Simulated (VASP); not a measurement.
Data:

```
CELL_PARAMETERS angstrom
     -1.60626     1.60823     1.58661
      1.60626    -1.60823     1.58661
      1.60626     1.60823    -1.58661
ATOMIC_POSITIONS crystal
  W  0.00000 0.00000 0.00000
```

Method: PBE GGA, VASP's PBE PAW potentials (set 64) (plane waves; VASP). Settings: 400 eV cut-off, 14×14×14 Γ-centred mesh, first-order Methfessel-Paxton smearing of 0.10 eV, potentials W_sv.

Question: Give the stress tensor in GPa (positive for a compressed cell).

Answer: 
```
-4.94   0.00   0.00
 0.00  -5.22   0.00
 0.00   0.00  -1.25
```
The pressure is its mean diagonal, -3.80 GPa.

The compound is W in the bcc structure. The cell was not relaxed at this level, and the lattice is strained from cubic to orthorhombic.
